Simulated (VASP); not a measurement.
Computed with optB86b-vdW, VASP's PBE PAW potentials (set 64) (plane waves; VASP).

A VASP calculation is set up with these files.

INCAR:
```
# general
SYSTEM   = Sn
PREC     = Accurate
ENCUT    = 520
LREAL    = .FALSE.
LASPH    = .TRUE.
ICHARG   = 11

# electronic loop
EDIFF    = 1E-7
NELM     = 100
ALGO     = Normal
LMAXMIX  = 4

# smearing
ISMEAR   = 0
SIGMA    = 0.05

# functional
GGA      = MK
LUSE_VDW = .TRUE.
AGGAC    = 0.0
PARAM1   = 0.1234
PARAM2   = 1.0

# output
LWAVE    = .FALSE.
LCHARG   = .FALSE.
LORBIT   = 11
```

POSCAR:
```
Sn
1
    0.0000000000     3.2948956935     3.2948956935
    3.2948956935     0.0000000000     3.2948956935
    3.2948956935     3.2948956935     0.0000000000
Sn
2
Direct
  0.0000000000   0.0000000000   0.0000000000
  0.2500000000   0.2500000000   0.2500000000
```

**KPOINTS**
```
k-points along high-symmetry lines
15
Line-mode
Reciprocal
  0.000000   0.000000   0.000000 ! GAMMA
  0.500000   0.000000   0.500000 ! X

  0.500000   0.000000   0.500000 ! X
  0.625000   0.250000   0.625000 ! U

  0.375000   0.375000   0.750000 ! K
  0.000000   0.000000   0.000000 ! GAMMA

  0.000000   0.000000   0.000000 ! GAMMA
  0.500000   0.500000   0.500000 ! L

  0.500000   0.500000   0.500000 ! L
  0.500000   0.250000   0.750000 ! W

  0.500000   0.250000   0.750000 ! W
  0.500000   0.000000   0.500000 ! X
```

POTCAR, in this order: Sn_d (PBE.64 set). Program: vasp_std. Read from the step before: CHGCAR.

The resulting files:

**OSZICAR**
```
       N       E                     dE             d eps       ncg     rms          rms(c)
DAV:   1     0.211683571765E+03    0.21168E+03   -0.15143E+04  3246   0.219E+03
DAV:   2     0.199761868083E+02   -0.19171E+03   -0.18960E+03  3242   0.437E+02
DAV:   3     0.668058500226E+00   -0.19308E+02   -0.19004E+02  3710   0.145E+02
DAV:   4     0.205823363422E-01   -0.64748E+00   -0.64113E+00  3570   0.283E+01
DAV:   5    -0.608889481236E-02   -0.26671E-01   -0.26662E-01  4404   0.544E+00
DAV:   6    -0.681616143538E-02   -0.72727E-03   -0.72724E-03  3854   0.722E-01
DAV:   7    -0.685370048768E-02   -0.37539E-04   -0.37539E-04  4588   0.143E-01
DAV:   8    -0.685430990643E-02   -0.60942E-06   -0.60928E-06  3878   0.184E-02
DAV:   9    -0.685432100545E-02   -0.11099E-07   -0.11591E-07  2422   0.312E-03
   1 F= -.68543210E-02 E0= -.50046844E-02  d E =-.369927E-02
```

### OUTCAR
```
 val. band max:        5.1066409097   @ k =   0.3214   0.3214   0.3214

 cond. band min:       5.1261502474   @ k =   0.0357   0.0357   0.0357



 k-point     1 :       0.0000    0.0000    0.0000
  band No.  band energies     occupation
      1     -16.5046      2.00000
      2     -16.5046      2.00000
      3     -16.5046      2.00000
      4     -16.4500      2.00000
      5     -16.4500      2.00000
      6     -16.1773      2.00000
      7     -16.1773      2.00000
      8     -16.1773      2.00000
      9     -16.1717      2.00000
     10     -16.1717      2.00000
     11      -5.2712      2.00000
     12       4.0031      2.00000
     13       5.1526      0.27059
     14       5.1526      0.27059
     15       5.1526      0.27057
     16       7.1914      0.00000
     17       7.1914      0.00000
     18       7.1914      0.00000

 k-point     2 :       0.0357    0.0000    0.0357
  band No.  band energies     occupation
      1     -16.5055      2.00000
      2     -16.5053      2.00000
      3     -16.5053      2.00000
      4     -16.4491      2.00000
      5     -16.4474      2.00000
      6     -16.1869      2.00000
      7     -16.1764      2.00000
      8     -16.1764      2.00000
      9     -16.1725      2.00000
     10     -16.1641      2.00000
     11      -5.2555      2.00000
     12       3.7921      2.00000
     13       5.0740      1.73788
     14       5.0740      1.73786
     15       5.3571      0.00000
     16       7.1387      0.00000
     17       7.2897      0.00000
     18       7.2897      0.00000

 k-point     3 :       0.0714    0.0000    0.0714
  band No.  band energies     occupation
      1     -16.5077      2.00000
      2     -16.5073      2.00000
      3     -16.5073      2.00000
      4     -16.4465      2.00000
      5     -16.4400      2.00000
      6     -16.2006      2.00000
      7     -16.1751      2.00000
      8     -16.1736      2.00000
      9     -16.1736      2.00000
     10     -16.1565      2.00000
...
```

The density is held fixed in this step, so its total energy and stress have no physical meaning. The bands have no gap: three degenerate levels at Γ are partly filled, and "val. band max" and "cond. band min" are only the nearest sampled levels below and above the Fermi level, not the edges of a gap. Unless said otherwise, spin-orbit coupling is left out, though it shifts the bands of the heavy elements here.

The compound is Sn in the diamond structure, grey tin, stable below 13 °C. It was relaxed first.
